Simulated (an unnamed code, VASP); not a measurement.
**In3GaN4 (random wurtzite alloy of GaN and InN): VASP beside the unnamed code**

Aim: how closely do two programs agree when they are given the same cell, functional and k mesh? The structure shown is frame 18 of the unnamed code's trajectory.

Program: the unnamed code. Level of theory: plane waves, with VASP 6.6.1 beside it; single point at LDA. Results are calculated unless marked as measured.

## 1. The starting structure

The cell holds 72 atoms: 9 Ga, 36 N and 27 In. Its edges and angles: a = 10.368 Å, b = 10.368 Å, c = 11.147 Å, α = 90.0°, β = 90.0°, γ = 120.0°. It derives from GaN (wurtzite), repeated 3×3×2. As first built, before any earlier steps moved the atoms: wurtzite GaN, 3 x 3 x 2 conventional cells, 27 of 36 Ga sites given to In at random (x = 0.750), lattice by Vegard's rule (a = 3.456 A, c = 5.574 A); every coordinate displaced by a Gaussian of 0.07 A.

Structure file:

```cif
data_structure
_symmetry_space_group_name_H-M 'P 1'
_symmetry_Int_Tables_number 1
_cell_length_a 10.3680
_cell_length_b 10.3680
_cell_length_c 11.1470
_cell_angle_alpha 90.000
_cell_angle_beta 90.000
_cell_angle_gamma 120.000
_cell_volume 1037.72
loop_
_atom_site_label
_atom_site_type_symbol
_atom_site_fract_x
_atom_site_fract_y
_atom_site_fract_z
_atom_site_occupancy
Ga1 Ga 0.01031 0.00290 0.00078 1
Ga2 Ga 0.99961 0.33668 0.00493 1
Ga3 Ga 0.11081 0.55508 0.24568 1
Ga4 Ga 0.11388 0.55767 0.74552 1
Ga5 Ga 0.12097 0.88601 0.74510 1
Ga6 Ga 0.32928 0.99944 0.99106 1
Ga7 Ga 0.33885 0.01083 0.50319 1
Ga8 Ga 0.45078 0.23223 0.75936 1
Ga9 Ga 0.78612 0.23214 0.24932 1
N10 N 0.10053 0.21959 0.05553 1
N11 N 0.00875 0.00381 0.30432 1
N12 N 0.11025 0.20956 0.55596 1
N13 N 0.00954 0.98588 0.82945 1
N14 N 0.10550 0.54346 0.07586 1
N15 N 0.98566 0.34677 0.30354 1
N16 N 0.11502 0.55873 0.58018 1
N17 N 0.02809 0.35442 0.81975 1
N18 N 0.12853 0.91180 0.04953 1
N19 N 0.00193 0.64745 0.29406 1
N20 N 0.10870 0.88555 0.55749 1
N21 N 0.02472 0.67687 0.80099 1
N22 N 0.43088 0.19939 0.06143 1
N23 N 0.32898 0.00410 0.32545 1
N24 N 0.44224 0.20672 0.57738 1
N25 N 0.32864 0.00414 0.81545 1
N26 N 0.44516 0.54276 0.07004 1
N27 N 0.34203 0.33307 0.30762 1
N28 N 0.44986 0.55029 0.56468 1
N29 N 0.35105 0.33593 0.80175 1
N30 N 0.44430 0.89630 0.05209 1
N31 N 0.32067 0.67204 0.30743 1
N32 N 0.43481 0.89996 0.56678 1
N33 N 0.32368 0.66096 0.80831 1
N34 N 0.79301 0.23375 0.06258 1
N35 N 0.67778 0.01642 0.30792 1
N36 N 0.78283 0.22618 0.54939 1
N37 N 0.68797 0.00182 0.80251 1
N38 N 0.77685 0.55609 0.06265 1
N39 N 0.68657 0.32293 0.30057 1
N40 N 0.77027 0.53754 0.55373 1
N41 N 0.64791 0.31578 0.80538 1
N42 N 0.81066 0.90415 0.05070 1
N43 N 0.66215 0.65900 0.31077 1
N44 N 0.76332 0.87445 0.56528 1
N45 N 0.66736 0.67028 0.81669 1
In46 In 0.11343 0.23418 0.25315 1
In47 In 0.98439 0.98882 0.49262 1
In48 In 0.12498 0.21240 0.74799 1
In49 In 0.00793 0.34319 0.49835 1
In50 In 0.00284 0.67022 0.00678 1
In51 In 0.11187 0.87919 0.24857 1
In52 In 0.98829 0.65736 0.49787 1
In53 In 0.45817 0.22773 0.25693 1
In54 In 0.33687 0.33025 0.99520 1
In55 In 0.43392 0.55991 0.25559 1
In56 In 0.33529 0.31797 0.49747 1
In57 In 0.45529 0.55796 0.75171 1
In58 In 0.33376 0.65485 0.00322 1
In59 In 0.44502 0.89761 0.24442 1
In60 In 0.32726 0.65638 0.50961 1
In61 In 0.45452 0.89390 0.76170 1
In62 In 0.66808 0.00239 0.99420 1
In63 In 0.66916 0.99926 0.50475 1
In64 In 0.78675 0.21235 0.75159 1
In65 In 0.65672 0.33246 0.99577 1
In66 In 0.76674 0.55068 0.24914 1
In67 In 0.65595 0.32274 0.49178 1
In68 In 0.77384 0.55767 0.75153 1
In69 In 0.66377 0.67460 0.00194 1
In70 In 0.78214 0.89471 0.25129 1
In71 In 0.66424 0.66421 0.49321 1
In72 In 0.77806 0.87486 0.74804 1
```

## 2. The unnamed code: dynamics, LDA

The unnamed code runs on its default PAW (the set named soft_2) files.

This run makes the geometry at which the two programs are then compared.

Input file input.yaml:

```yaml
crystal:
  lattice:
    - [10.368, 0.0, 0.0]
    - [-5.184, 8.97895, 0.0]
    - [0.0, 0.0, 11.147]
  atoms:
    - { symbol: Ga, position: [0.01344, 0.0055, 0.00538] }
    - { symbol: "N", position: [0.12324, 0.22735, 0.05154] }
    - { symbol: In, position: [0.11407, 0.23228, 0.2555] }
    - { symbol: "N", position: [0.00063, 0.99787, 0.31045] }
    - { symbol: In, position: [0.98587, 0.98596, 0.49319] }
    - { symbol: "N", position: [0.11953, 0.22773, 0.55875] }
    - { symbol: In, position: [0.12728, 0.2167, 0.75096] }
    - { symbol: "N", position: [0.99195, 0.98952, 0.80893] }
    - { symbol: Ga, position: [0.00085, 0.33558, 0.00296] }
    - { symbol: "N", position: [0.10557, 0.54363, 0.05753] }
    - { symbol: Ga, position: [0.11106, 0.56004, 0.24174] }
    - { symbol: "N", position: [0.0059, 0.33312, 0.31453] }
    - { symbol: In, position: [0.00493, 0.34252, 0.50065] }
    - { symbol: "N", position: [0.10384, 0.56326, 0.55722] }
    - { symbol: Ga, position: [0.12633, 0.56827, 0.74259] }
    - { symbol: "N", position: [0.99855, 0.33475, 0.81002] }
    - { symbol: In, position: [0.0035, 0.67465, 0.00698] }
    - { symbol: "N", position: [0.11586, 0.88789, 0.05602] }
    - { symbol: In, position: [0.11213, 0.87751, 0.24655] }
    - { symbol: "N", position: [0.99651, 0.6589, 0.31704] }
    - { symbol: In, position: [0.99291, 0.65799, 0.49384] }
    - { symbol: "N", position: [0.11315, 0.89111, 0.56156] }
    - { symbol: Ga, position: [0.12238, 0.8823, 0.7407] }
    - { symbol: "N", position: [0.99257, 0.66767, 0.8115] }
    - { symbol: Ga, position: [0.32618, 0.99571, 0.99168] }
    - { symbol: "N", position: [0.43425, 0.2199, 0.05543] }
    - { symbol: In, position: [0.45546, 0.22546, 0.25555] }
    - { symbol: "N", position: [0.33203, 0.99959, 0.31415] }
    - { symbol: Ga, position: [0.33953, 0.01548, 0.50038] }
    - { symbol: "N", position: [0.44467, 0.21662, 0.56572] }
    - { symbol: Ga, position: [0.44722, 0.23468, 0.76413] }
    - { symbol: "N", position: [0.34198, 0.0159, 0.80994] }
    - { symbol: In, position: [0.33621, 0.33122, 0.99732] }
    - { symbol: "N", position: [0.45951, 0.55608, 0.06375] }
    - { symbol: In, position: [0.4355, 0.55687, 0.25927] }
    - { symbol: "N", position: [0.33181, 0.33742, 0.30394] }
    - { symbol: In, position: [0.33333, 0.31448, 0.49523] }
    - { symbol: "N", position: [0.44442, 0.55783, 0.56392] }
    - { symbol: In, position: [0.45466, 0.55849, 0.74945] }
    - { symbol: "N", position: [0.34801, 0.33568, 0.80037] }
    - { symbol: In, position: [0.33263, 0.66016, 0.00532] }
    - { symbol: "N", position: [0.45181, 0.89939, 0.06476] }
    - { symbol: In, position: [0.43728, 0.89484, 0.24408] }
    - { symbol: "N", position: [0.34533, 0.6846, 0.32278] }
    - { symbol: In, position: [0.32524, 0.65134, 0.50816] }
    - { symbol: "N", position: [0.43971, 0.87689, 0.56599] }
    - { symbol: In, position: [0.46048, 0.89325, 0.76536] }
    - { symbol: "N", position: [0.3271, 0.66325, 0.8171] }
    - { symbol: In, position: [0.66293, 0.00061, 0.99489] }
    - { symbol: "N", position: [0.78308, 0.22568, 0.05786] }
    - { symbol: Ga, position: [0.78345, 0.23248, 0.25267] }
    - { symbol: "N", position: [0.65875, 0.00124, 0.31115] }
    - { symbol: In, position: [0.66978, 0.00195, 0.50296] }
    - { symbol: "N", position: [0.78579, 0.21243, 0.56854] }
    - { symbol: In, position: [0.78773, 0.2093, 0.74904] }
    - { symbol: "N", position: [0.67137, 0.98463, 0.80399] }
    - { symbol: In, position: [0.65834, 0.33121, 0.99361] }
    - { symbol: "N", position: [0.77438, 0.55955, 0.05505] }
    - { symbol: In, position: [0.76427, 0.54798, 0.25249] }
    - { symbol: "N", position: [0.66826, 0.33327, 0.30746] }
    - { symbol: In, position: [0.65716, 0.32111, 0.491] }
    - { symbol: "N", position: [0.77238, 0.55472, 0.55572] }
    - { symbol: In, position: [0.77497, 0.55936, 0.74827] }
    - { symbol: "N", position: [0.67391, 0.34149, 0.80957] }
    - { symbol: In, position: [0.66454, 0.67052, 0.00373] }
    - { symbol: "N", position: [0.78656, 0.90273, 0.06289] }
    - { symbol: In, position: [0.782, 0.89282, 0.25078] }
    - { symbol: "N", position: [0.65439, 0.66744, 0.30122] }
    - { symbol: In, position: [0.66332, 0.66125, 0.49376] }
    - { symbol: "N", position: [0.7867, 0.89276, 0.56362] }
    - { symbol: In, position: [0.78148, 0.87571, 0.74559] }
    - { symbol: "N", position: [0.66533, 0.65556, 0.81773] }
kpoints:
  mp_grid: { grid: [1, 1, 1] }
hamiltonian:
  xc: lda
scf:
  occupations: { method: gaussian, width: 0.025 }
output:
  forces: true
md:
  timestep: 1.0
  n_steps: 55
  ensemble: nvt_langevin
  temperature: 300
  initial_velocities: maxwell_boltzmann
  seed: 2297
```

Launch:

```bash
$ dft run input.yaml --threads 8 --pin off --max-ram 15872MiB --backend cpu --events-out ev --progress --plain --runs-dir out
```

Numbers of over 12 decimals in the logs are rounded to 6 here.

Output:

```text
Warning: md: disabling space-group detection — thermal motion breaks the input geometry's symmetry, so no spatial operation reduces the k-mesh or symmetrises the density; time reversal is kept, so that k and −k are solved as one point where they differ and the mesh holds both, and exact exchange and, on two spinor components, a DFT+U term hold to it where the run has them: on two components no moment then forms, and  [...]
Engine: dft, aarch64-unknown-linux-gnu
Pseudopotentials: kind: paw
Pseudopotential: Ga, paw, valence charge 13, recommended cutoff 420 eV (normal), Ga.paw
Pseudopotential: N, paw, valence charge 5, recommended cutoff 420 eV (normal), N.paw
Pseudopotential: In, paw, valence charge 13, recommended cutoff 420 eV (normal), In.paw
Functional definition: SPW92
  exchange = slater_x
  correlation = pw_c
Crystal: 72 atoms, lattice volume = 1037.716 Å³
Basis set: ecut = 420 eV, 20359 PW (Γ)
Bands: 396, of which v1, the nominal top of the filled ones, is band 324 counted from 1 (323 counted from 0)
Symmetry: 1 space group operations
k-points: 1
Non-local potential: Ga, projectors of the file, l = 0: 2, l = 1: 2, l = 2: 3, l = 3: 1
Non-local potential: N, projectors of the file, l = 0: 2, l = 1: 2, l = 2: 1
Non-local potential: In, projectors of the file, l = 0: 2, l = 1: 2, l = 2: 2, l = 3: 2
PAW form: soft (Blöchl's): semilocal exchange-correlation on the pseudo side does not see the compensation charge
PAW frozen core: Ga, regenerated for the run's functional, and the local potential with it (the file was generated under x = pbe(κ = 0.804, μ = 0.219515), c = pbe(β = 0.066725))
PAW frozen core: N, regenerated for the run's functional, and the local potential with it (the file was generated under x = pbe(κ = 0.804, μ = 0.219515), c = pbe(β = 0.066725))
PAW frozen core: In, regenerated for the run's functional, and the local potential with it (the file was generated under x = pbe(κ = 0.804, μ = 0.219515), c = pbe(β = 0.066725))
PAW one-centre angular grid: Ga, 590 points (default); XC on 64 Gauss nodes
PAW one-centre angular grid: N, 110 points (default); XC on 64 Gauss nodes
PAW one-centre angular grid: In, 590 points (default); XC on 64 Gauss nodes
Initial density: superposition of atomic densities (neutral atoms: chi_scale 0, normalization atom), corrected by the library's trained network
Initial wavefunctions: pseudopotential atomic-orbital guess
Functional: x = slater, c = lda
SCF iter   1: F=—  HF=-194158.866461 eV  |F-HF|=—  |Δ(HF+E_count)|=         —  Δρ=1.49e-2  dr2=2.61e0  ethr=1.77e-3  ⟨swp⟩=6.0  Hψ=1452  notcnv=0
preconditioner: auto → LDOS  [insulator: Δε(μ)=0.074 eV  Ē_g=14.875 eV  σ=0.025 eV  W_gap=0.96  n_scr=278 (ndim 8)  ℏωp=29.3 eV  f_vac=0.012  D(μ)=10.44/eV (n_scr^D=52)  ε∞_Penn≈4.9  β→1.0]
SCF iter   2: F=—  HF=-194159.012913 eV  |F-HF|=—  |Δ(HF+E_count)|=   1.46e-1  Δρ=1.65e-2  dr2=3.07e0  ethr=4.03e-4  ⟨swp⟩=3.0  Hψ=788  notcnv=0  defer=66
preconditioner: auto → Resta (q_TF=auto, 2.522 Å⁻¹)  ε∞=4.8  [insulator: Δε(μ)=0.122 eV  Ē_g=15.001 eV  σ=0.025 eV  W_gap=1.00  n_scr=278 (ndim 8)  ℏωp=29.3 eV  f_vac=0.010  D(μ)=0.24/eV (n_scr^D=0)  ε∞_Penn≈4.8  β→0.5]
SCF iter   3: F=—  HF=-194158.255173 eV  |F-HF|=—  |Δ(HF+E_count)|=   7.58e-1  Δρ=3.15e-3  dr2=1.08e-1  ethr=4.03e-4  ⟨swp⟩=4.0  Hψ=661  notcnv=0  defer=66
SCF iter   4: F=—  HF=-194158.243934 eV  |F-HF|=—  |Δ(HF+E_count)|=   1.12e-2  Δρ=1.40e-3  dr2=1.47e-2  ethr=1.67e-5  ⟨swp⟩=2.0  Hψ=384  notcnv=0  defer=66
SCF iter   5: F=—  HF=-194158.240780 eV  |F-HF|=—  |Δ(HF+E_count)|=   3.15e-3  Δρ=5.33e-4  dr2=2.84e-3  ethr=2.26e-6  ⟨swp⟩=2.0  Hψ=433  notcnv=0  defer=66
SCF iter   6: F=—  HF=-194158.240387 eV  |F-HF|=—  |Δ(HF+E_count)|=   3.93e-4  Δρ=1.24e-4  dr2=1.52e-4  ethr=4.38e-7  ⟨swp⟩=2.0  Hψ=350  notcnv=0  defer=66
SCF iter   7: F=—  HF=-194158.240345 eV  |F-HF|=—  |Δ(HF+E_count)|=   4.22e-5  Δρ=3.83e-5  dr2=1.36e-5  ethr=2.35e-8  ⟨swp⟩=2.0  Hψ=644  notcnv=0  defer=66
SCF iter   8: F=—  HF=-194158.240836 eV  |F-HF|=—  |Δ(HF+E_count)|=   4.92e-4  Δρ=1.72e-5  dr2=3.23e-6  ethr=2.10e-9  ⟨swp⟩=2.0  Hψ=717  notcnv=0  defer=66
SCF iter   9: F=—  HF=-194158.240836 eV  |F-HF|=—  |Δ(HF+E_count)|=   5.13e-7  Δρ=5.31e-6  dr2=2.39e-7  ethr=4.99e-10  ⟨swp⟩=2.0  Hψ=643  notcnv=0  defer=66
SCF iter  10: F=-194158.240836 eV  HF=-194158.240836 eV  |F-HF|=2.18e-8  |Δ(HF+E_count)|=  2.62e-10  Δρ=2.36e-6  dr2=4.18e-8  ethr=1.11e-11  ⟨swp⟩=3.0  Hψ=1050  notcnv=0
SCF 1 converged in 10 iterations: F = -194158.240836 eV  dr2 = 4.18e-8
[...]
md step    41: t =    41.00 fs  T =   730.8 K  F+E_penalty+E_count = -194165.22630251 eV  E_kin = 6.801189 eV  (7 SCF iters)
md step    42: t =    42.00 fs  T =   735.5 K  F+E_penalty+E_count = -194165.42298197 eV  E_kin = 6.844685 eV  (8 SCF iters)
md step    43: t =    43.00 fs  T =   749.1 K  F+E_penalty+E_count = -194165.56856773 eV  E_kin = 6.972080 eV  (8 SCF iters)
md step    44: t =    44.00 fs  T =   739.0 K  F+E_penalty+E_count = -194165.65825479 eV  E_kin = 6.878023 eV  (8 SCF iters)
md step    45: t =    45.00 fs  T =   735.5 K  F+E_penalty+E_count = -194165.69650501 eV  E_kin = 6.844785 eV  (8 SCF iters)
md step    46: t =    46.00 fs  T =   721.9 K  F+E_penalty+E_count = -194165.68877320 eV  E_kin = 6.718456 eV  (8 SCF iters)
md step    47: t =    47.00 fs  T =   705.9 K  F+E_penalty+E_count = -194165.63643289 eV  E_kin = 6.569424 eV  (8 SCF iters)
md step    48: t =    48.00 fs  T =   679.7 K  F+E_penalty+E_count = -194165.54728562 eV  E_kin = 6.325897 eV  (8 SCF iters)
md step    49: t =    49.00 fs  T =   660.1 K  F+E_penalty+E_count = -194165.43030607 eV  E_kin = 6.143060 eV  (8 SCF iters)
md step    50: t =    50.00 fs  T =   650.7 K  F+E_penalty+E_count = -194165.29210343 eV  E_kin = 6.055790 eV  (14 SCF iters)
md step    51: t =    51.00 fs  T =   615.2 K  F+E_penalty+E_count = -194165.13686806 eV  E_kin = 5.725671 eV  (8 SCF iters)
md step    52: t =    52.00 fs  T =   583.8 K  F+E_penalty+E_count = -194164.97368388 eV  E_kin = 5.433490 eV  (9 SCF iters)
md step    53: t =    53.00 fs  T =   554.8 K  F+E_penalty+E_count = -194164.81603076 eV  E_kin = 5.163824 eV  (8 SCF iters)
md step    54: t =    54.00 fs  T =   541.7 K  F+E_penalty+E_count = -194164.66792832 eV  E_kin = 5.041825 eV  (9 SCF iters)
[...]
md step    55: t =    55.00 fs  T =   509.5 K  F+E_penalty+E_count = -194164.52630177 eV  E_kin = 4.741926 eV  (15 SCF iters)
SCF converged after 15 iterations
Free energy (F): -194164.526302 eV
Harris-Foulkes:  -194164.526302 eV  (|F-HF|=5.12e-8)
Internal energy: -194164.498741 eV  (E = F + TS)
E sigma→0 (E₀):  -194164.512522 eV
Entropy (-TS):   -0.027560 eV (-0.383 meV/atom)
Fermi energy:    9.381590 eV
--- Per-component energies (eV) ---
  E_band       = -296.311993
  E_kinetic    = 12318.788875
  E_local      = -52543.643693  (includes V_loc(G=0)·N_el)
  E_nonlocal   = 15620.057549
  E_hartree    = 21542.314774
  E_xc         = -8480.266739
  E_vxc        = -5941.152215  (∫ρ·V_xc dr)
  E_paw        = -130005.139305  (= ΣΔE_a)
  E_vpaw       = -12834.995041  (= ΣTr[D̂ρ^β])
  E_aug_tail   = 0.002804  (compensation charges beyond the density's cutoff)
  E_ewald      = -52642.733394
  E_core_change = 26.120387  (= ΣΔE_core)
  E_smearing   = -0.027560  (= −TS)
  E_closure    = 0.000000  (closes the sum)
  Σ components = -194164.526302   (vs F -194164.526302, Δ=0.00e0)
--- Forces (eV/Å), atoms counted from 1 ---
  atom   1  Ga    -0.64994665    -0.96387620     0.24836708
  atom   2  N      0.28122263    -0.13204607    -0.10547256
  atom   3  In     0.91014740    -0.96839055    -0.23844312
  atom   4  N      0.70419776     0.27207667    -0.55909535
  atom   5  In     1.65016418     0.59226514     0.80043440
  atom   6  N      0.85041190    -0.45013766    -0.31372296
  atom   7  In    -0.03613661     1.59192773     0.85572847
  atom   8  N      1.75708615    -0.26184626     1.64980366
  atom   9  Ga    -0.03696796    -1.27452062    -0.04530478
  atom  10  N     -0.51875126     0.37068688     1.86055581
  atom  11  Ga     0.43115465     0.52204523     0.25287902
  atom  12  N     -1.38520939     1.20927144    -1.79721691
  atom  13  In    -1.23973892     0.03971140     1.32859390
  atom  14  N      0.18865617    -0.38714840     1.42146568
  atom  15  Ga     0.38491213     0.96181906    -1.16055579
  atom  16  N      0.02646484     0.63038546    -0.82308080
  atom  17  In    -0.75729893     0.17421711    -0.63584096
  atom  18  N      0.29319940     0.96158311    -1.09525187
  atom  19  In     0.22565932     1.11208830     0.24941448
  atom  20  N      1.16423273    -1.54298830    -0.19248368
  atom  21  In     0.13810266     0.36587304     0.34926688
  atom  22  N      0.01792798     0.40103665    -1.19904777
  atom  23  Ga    -0.24129167    -0.64178897     0.60969831
  atom  24  N      1.88590375     0.81438178     0.13062899
[...]
atom  65  In     0.22581211    -0.36712327    -0.68348979
  atom  66  N      1.64198034     0.54245059    -0.67390271
  atom  67  In    -0.29565691    -0.05514787     0.38825254
  atom  68  N      0.14997524     0.05086128     0.48248635
  atom  69  In    -0.73971359     0.47137173    -0.07545519
  atom  70  N     -0.90967107    -1.13734878    -0.30135865
  atom  71  In    -1.63161525    -0.65259603    -0.50222096
  atom  72  N     -0.52393866     0.87643709    -0.01921332
  max |Σ_I F_I| component: 2.19e-4 eV/Å
--- MD trajectory: 55 steps, t = 0.0 → 55.0 fs ---
  final state: T = 509.5 K   F+E_penalty+E_count = -194164.52630177 eV   E_kin = 4.741926 eV
```

It took 4.5 min on 8 threads of Arm Neoverse V2, shared host.

In the SCF lines HF is the Harris–Foulkes energy and dr2 the Hartree energy of the density residual, in eV; the loop may stop once dr2 is under the threshold and the program's other checks hold. Hψ counts applications of the Hamiltonian.

[end of part 1 of 2]

[Lines on the potential files, build, host, timing and source positions are cut from VASP's logs without a mark.]

[Logs are printed without paths, hosts, clocks, repeated set-up lines and the standing remarks that a program may print on its own settings, such as how far it seeks lower states.]

[Hosts, paths, dates, database ids (printed as entryN), source tags and the programs' standing remarks are cut or masked in the printed files.]
